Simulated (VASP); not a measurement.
# Al2BiSb (P-4m2) in VASP: single point with PBE0

Aim: the single point of Al2BiSb with PBE0.

Program: VASP 6.6.1. These are calculated values, not measurements. Logs are shortened: lines on timing, memory, paths and dates and some standing lists are left out, and cuts for length are marked.

## Step 1: The cell of the first run

It takes space group P-4m2 (No. 115, tetragonal). The conventional cell has a = 4.435 Å, b = 4.435 Å, c = 6.261 Å, α = 90.00°, β = 90.00°, γ = 90.00°. Sb (site symmetry -4m2) has 4 Al at 2.69 Å within 3.5 Å. Within 3.5 Å of Al (site symmetry 2mm) lie 2 Sb at 2.69 Å and 2 Bi at 2.74 Å. Within 3.6 Å of Bi (site symmetry -4m2) lie 4 Al at 2.74 Å.

## Step 2: Single point, PBE0

Contents of POSCAR:

```
Al2BiSb
1.0
    4.4350566628      0.0000000000      0.0000000000
    0.0000000000      4.4350566628      0.0000000000
    0.0000000000      0.0000000000      6.2613654801
Sb Al Bi
1 2 1
Direct
    0.0000000000      0.0000000000      0.0000000000
    0.0000000000      0.5000000000      0.7565880018
    0.5000000000      0.0000000000      0.2434119982
    0.5000000000      0.5000000000      0.5000000000
```

Contents of INCAR.step1:

```
  PREC = Accurate
  ENCUT = 520
  EDIFF = 1E-5
  ISMEAR = 0
  SIGMA = 0.01
  LREAL = False
  LASPH = True
  NELM = 100
  ALGO = Normal
  ISIF = 2
  LWAVE = True
  NBANDS = 21
  GGA = PE
  KPAR = 2
```

Contents of INCAR.step2:

```
  PREC = Accurate
  ENCUT = 520
  EDIFF = 1E-7
  ISMEAR = 0
  SIGMA = 0.01
  LREAL = False
  LASPH = True
  NELM = 100
  ALGO = Normal
  ISIF = 2
  LWAVE = False
  LCHARG = True
  GGA = PE
  LHFCALC = True
  AEXX = 0.25
  PRECFOCK = Normal
  LVHAR = True
  NBANDS = 21
  ISTART = 1
  KPAR = 2
```

Contents of KPOINTS:

```
regular mesh
0
Gamma
  4 4 4
```

Potentials or basis: VASP PAW PBE potentials, release 64 (Sb, Al, Bi_d).

Started as:

```
> cat potpaw_PBE.64/Sb/POTCAR potpaw_PBE.64/Al/POTCAR potpaw_PBE.64/Bi_d/POTCAR > POTCAR
> cp INCAR.step1 INCAR
> mpirun -np 2 vasp_std > vasp.out
> cp INCAR.step2 INCAR
> mpirun -np 2 vasp_std > vasp.out
```

OUTCAR:

```text
PREC = Accurate
   ENCUT = 520
   EDIFF = 1E-7
   ISMEAR = 0
   LREAL = False
   LASPH = True
   NELM = 100
   ISIF = 2
   GGA = PE
   LHFCALC = True
   AEXX = 0.25
   PRECFOCK = Normal
   ISTART = 1

 ion  position               nearest neighbor table
   1  0.000  0.000  0.000-   2 2.69   3 2.69   2 2.69   3 2.69
   2  0.000  0.500  0.757-   1 2.69   1 2.69   4 2.74   4 2.74
   3  0.500  0.000  0.243-   1 2.69   1 2.69   4 2.74   4 2.74
   4  0.500  0.500  0.500-   2 2.74   3 2.74   3 2.74   2 2.74

  LATTYP: Found a simple tetragonal cell.
 ALAT       =     4.4350566628
 C/A-ratio  =     1.4117892862

  Lattice vectors:

 A1 = (   4.4350566628,   0.0000000000,   0.0000000000)
 A2 = (   0.0000000000,   4.4350566628,   0.0000000000)
 A3 = (   0.0000000000,   0.0000000000,   6.2613654801)

Analysis of symmetry for initial positions (statically):
=====================================================================
 Subroutine PRICEL returns:
 Original cell was already a primitive cell.

 Routine SETGRP: Setting up the symmetry group for a
 simple tetragonal supercell.

 Subroutine GETGRP returns: Found  8 space group operations
 (whereof  8 operations were pure point group operations)
 out of a pool of 16 trial point group operations.

The static configuration has the point symmetry D_2d.

Analysis of symmetry for dynamics (positions and initial velocities):
=====================================================================
 Subroutine PRICEL returns:
 Original cell was already a primitive cell.

 Routine SETGRP: Setting up the symmetry group for a
 simple tetragonal supercell.

 Subroutine GETGRP returns: Found  8 space group operations
 (whereof  8 operations were pure point group operations)
 out of a pool of 16 trial point group operations.

The dynamic configuration has the point symmetry D_2d.

 Subroutine INISYM returns: Found  8 space group operations
 (whereof  8 operations are pure point group operations),
 and found     1 'primitive' translations

----------------------------------------------------------------------------------------

[... 91 lines left out ...]
   EDIFFG = 0.1E-05   stopping-criterion for IOM
   NSW    =      0    number of steps for IOM
   IBRION =     -1    ionic relax: 0-MD 1-quasi-New 2-CG
   NFREE  =      0    steps in history (QN), initial steepest desc. (CG)
   ISIF   =      2    stress and relaxation
   ISYM   =      3    0-nonsym 1-usesym 2-fastsym
   POTIM  = 0.5000    time-step for ionic-motion
   TEBEG  =    0.0;   TEEND  =   0.0 temperature during run
   PSTRESS=    0.0 pullay stress
   NELECT =      26.0000    total number of electrons
   NUPDOWN=      -1.0000    fix difference up-down
   EMIN   =  10.00;   EMAX   =-10.00  energy-range for DOS
   EFERMI =   0.00;   METHOD = LEGACY
   ISMEAR =     0;   SIGMA  =   0.01  broadening in eV -4-tet -1-fermi 0-gaus
   EFERMI_NEDOS =   21; number of points for ismear=-14 and -15
   IALGO  =     38    algorithm
   IMIX   =      1    mixing-type and parameters
     AMIX     =   0.40;   BMIX     =  1.00
     AMIX_MAG =   1.60;   BMIX_MAG =  1.00
  volume/ion in A,a.u.               =      30.79       207.78
  Fermi-wavevector in a.u.,A,eV,Ry     =   0.974788  1.842082 12.928413  0.950212
  Thomas-Fermi vector in A             =   2.105276
   LORBIT       =      0    0 simple, 1 ext, 2 COOP (PROOUT), +10 PAW based schemes
   GGA     = PE    functional components
   LHFCALC =     T    Hartree Fock is set to
   PRECFOCK=normal    Normal, Fast or Accurate (Low or Medium for compatibility)
   ENCUT4O =  -1.0   cutoff for four orbital integrals eV
   NKREDX  =     1    reduce k-point grid by
   NKREDY  =     1    reduce k-point grid by
   NKREDZ  =     1    reduce k-point grid by
   AEXX    =    0.2500 exact exchange contribution
   HFSCREEN=    0.0000 screening length (either q_TF or 0.3 A-1)
   HFSCREENC=   0.0000 screening length for correlation (either q_TF or 0.3 A-1)
   ENCUTFOCK=  -1.0 apply spherical cutoff to Coloumb kernel
   IVDW    =     0    specifies the selected vdW correction
   LEPSILON=     F    determine dielectric tensor
   LRPA    =     F    only Hartree local field effects (RPA)
 non-spin polarized calculation
 Gauss-broadening in eV      SIGMA  =   0.01
  energy-cutoff  :      520.00
  volume of cell :      123.16
 maximum number of plane-waves:      3352
 NGX is ok and might be reduce to    36
  NGX = 28; NGY = 28; NGZ = 36

 number of electron      25.9999995 magnetization

 Free energy of the ion-electron system (eV)
  ---------------------------------------------------
  ext. energy  EPLUGINS =         0.00000000
  ---------------------------------------------------
  free energy    TOTEN  =       -20.20590778 eV

  energy without entropy =      -20.20590778  energy(sigma->0) =      -20.20590778

 E-fermi :   4.0162     XC(G=0):  -6.8161

 val. band max:        3.9637682665   @ k =   0.0000   0.0000   0.0000
 cond. band min:       5.7264303944   @ k =   0.0000   0.0000   0.0000
 fundamental gap:      1.7626621279
 Fermi energy:         4.0162058698

 k-point     1 :       0.0000    0.0000    0.0000
  band No.  band energies     occupation
      1     -19.9698      2.00000
      2     -19.9631      2.00000
      3     -19.9631      2.00000
      4     -19.9350      2.00000
      5     -19.9174      2.00000
      6      -8.5686      2.00000
[... 421 lines left out ...]
     20      10.1023      0.00000
     21      10.1023      0.00000

------------------------ aborting loop because EDIFF is reached ----------------------------------------

  FORCE on cell =-STRESS in cart. coord.  units (eV):
  Direction    XX          YY          ZZ          XY          YZ          ZX
  --------------------------------------------------------------------------------------
  -------------------------------------------------------------------------------------
  Total       -0.3260262     -0.3260262     -0.7667849      0.0000000      0.0000000      0.0000000
  in kB       -4.2412677     -4.2412677     -9.9750884      0.0000000      0.0000000      0.0000000
  external PRESSURE =      -6.1525413 kB  Pullay stress =       0.0000000 kB

 VOLUME and BASIS-vectors are now :
 -----------------------------------------------------------------------------
  energy-cutoff  :      520.00
  volume of cell :      123.16
      direct lattice vectors                 reciprocal lattice vectors
     4.435056663  0.000000000  0.000000000     0.225476262  0.000000000  0.000000000
     0.000000000  4.435056663  0.000000000     0.000000000  0.225476262  0.000000000
     0.000000000  0.000000000  6.261365480     0.000000000  0.000000000  0.159709572

 POSITION                                       TOTAL-FORCE (eV/Angst)
 -----------------------------------------------------------------------------------
      0.00000      0.00000      0.00000        -0.000000      0.000000      0.000000
      0.00000      2.21753      4.73727        -0.000000      0.000000      0.020611
      2.21753      0.00000      1.52409         0.000000     -0.000000     -0.020611
      2.21753      2.21753      3.13068        -0.000000      0.000000      0.000000
 -----------------------------------------------------------------------------------
    total drift:                               -0.000000      0.000000      0.000000

  FREE ENERGIE OF THE ION-ELECTRON SYSTEM (eV)
  ---------------------------------------------------
  free  energy   TOTEN  =       -20.2059077800 eV

  energy  without entropy=      -20.2059077800  energy(sigma->0) =      -20.20590778
```

OUTCAR.step1:

```text
PREC = Accurate
   ENCUT = 520
   EDIFF = 1E-5
   ISMEAR = 0
   LREAL = False
[... 653 lines left out ...]
      0.00000      0.00000      0.00000         0.000000     -0.000000      0.000000
      0.00000      2.21753      4.73727         0.000000     -0.000000     -0.004832
      2.21753      0.00000      1.52409         0.000000     -0.000000      0.004832
      2.21753      2.21753      3.13068         0.000000      0.000000      0.000000
 -----------------------------------------------------------------------------------
    total drift:                                0.000000      0.000000      0.000000

  FREE ENERGIE OF THE ION-ELECTRON SYSTEM (eV)
  ---------------------------------------------------
  free  energy   TOTEN  =       -15.5815455662 eV

  energy  without entropy=      -15.5815455662  energy(sigma->0) =      -15.58154557
```

OSZICAR.step1:

```text
N       E                     dE             d eps       ncg     rms          rms(c)
DAV:   1     0.167908312419E+03    0.16791E+03   -0.11272E+04   756   0.109E+03
DAV:   2    -0.193748348890E+01   -0.16985E+03   -0.16451E+03   812   0.268E+02
DAV:   3    -0.153224889869E+02   -0.13385E+02   -0.13264E+02   918   0.845E+01
DAV:   4    -0.157111296687E+02   -0.38864E+00   -0.38839E+00   935   0.160E+01
DAV:   5    -0.157250549029E+02   -0.13925E-01   -0.13925E-01  1063   0.268E+00    0.401E+00
DAV:   6    -0.156156327637E+02    0.10942E+00   -0.94993E-02   867   0.155E+00    0.241E+00
DAV:   7    -0.155785390010E+02    0.37094E-01   -0.12730E-01   857   0.202E+00    0.428E-01
DAV:   8    -0.155807359477E+02   -0.21969E-02   -0.88623E-03   862   0.523E-01    0.175E-01
DAV:   9    -0.155815017115E+02   -0.76576E-03   -0.16269E-03   870   0.220E-01    0.574E-02
DAV:  10    -0.155814796976E+02    0.22014E-04   -0.56662E-05   963   0.413E-02    0.281E-02
DAV:  11    -0.155815431582E+02   -0.63461E-04   -0.10003E-04   821   0.435E-02    0.561E-03
DAV:  12    -0.155815455662E+02   -0.24080E-05   -0.29073E-06   649   0.117E-02
   1 F= -.15581546E+02 E0= -.15581546E+02  d E =-.236508E-24
```

Wall time 1.8 h (2 MPI ranks of AMD EPYC 7R43 (Zen 3), shared host); peak memory 0.28 GiB.

What came out:

| Quantity | Value |
| --- | --- |
| Free energy | -20.2059 eV |
| Pressure | -0.6 GPa |
| Largest force | 0.021 eV/Å |
| Band gap on the k mesh | 1.76 eV |

Forces on the atoms (eV/Å):
```
Sb   0.000  0.000  0.000
Al   0.000  0.000  0.021
Al   0.000  0.000 -0.021
Bi   0.000  0.000  0.000
```

Caveat: the PAW data sets were made with another functional, which shifts forces and pressure a little; spin-orbit coupling is left out, which moves the levels of the heavy elements. A k mesh can miss the band edges.
